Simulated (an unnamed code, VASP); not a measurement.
One calculation of Ba2VReO6, two programs

```xyz
10
Lattice="0.0000 4.0788 4.0788 4.0788 0.0000 4.0788 4.0788 4.0788 0.0000" Properties=species:S:1:pos:R:3 pbc="T T T"
Re    0.0000    0.0000    0.0000
V     4.0788    4.0788    4.0788
O     2.0394    4.0788    4.0788
O     4.0788    2.0394    4.0788
O     6.1181    4.0788    4.0788
O     4.0788    6.1181    4.0788
O     4.0788    4.0788    2.0394
O     4.0788    4.0788    6.1181
Ba    2.0394    2.0394    2.0394
Ba    6.1181    6.1181    6.1181
```

The cell was built by a generator and needn't be a form met in nature.

Alike in both runs: task single point; functional r2SCAN; k mesh 4 × 4 × 4; occupations tetrahedron; no spin polarisation.

|  | VASP | unnamed code |
| --- | --- | --- |
| version | VASP 6.6.1 | unnamed code |
| potentials or method | VASP PAW PBE potentials, release 64 (Re, V_sv, O, Ba_sv) | PAW plane waves |
| plane-wave cutoff (eV) | 520 | 500 |
| valence electrons in the cell | 76 | 84 |

VASP gave:

```
gap on the k mesh at the Fermi level (eV) : none
pressure (GPa)                            : -10.8
rms of the force components (eV/Å)        : 0.047
```

Task: Which values does the unnamed code return?

Result: gap on the k mesh at the Fermi level (eV): none; pressure (GPa): -13.2; rms of the force components (eV/Å): 0.072.

A gap of «none» marks a metal or a gap that the smearing closes. One of these differences is far larger than is usual between the two programs; its cause wasn't traced. The two sets of potentials don't hold the same shells in valence. The unnamed code warned: «band_table_not_solved_further».

Caveats: the PAW data sets were made with another functional, which shifts forces and pressure a little (VASP); the run has no spin polarisation; semilocal functionals often make such compounds metallic where correlation or magnetic order opens a gap, which also shifts bond lengths; tetrahedron occupations give inexact forces and stress in metals. Spin-orbit coupling is left out, which matters for the levels of Ba, Re.

How long it took:

|  | VASP | unnamed code |
| --- | --- | --- |
| wall time | not given | 15 s |
| run on | 1 core | 1 thread |
| processor | Intel Xeon 6975P-C (Granite Rapids) | Arm Neoverse V1 |
| launch command | `mpirun -np 1 vasp_std > vasp.out` | `dft run input.yaml --threads 1 --pin off --max-ram 2560MiB --backend cpu --events-out ev --progress --plain --runs-dir out` |

Each run was timed once on a host shared with other jobs, which can slow it. A run may also have computed things that aren't shown. The unnamed code was a development build.
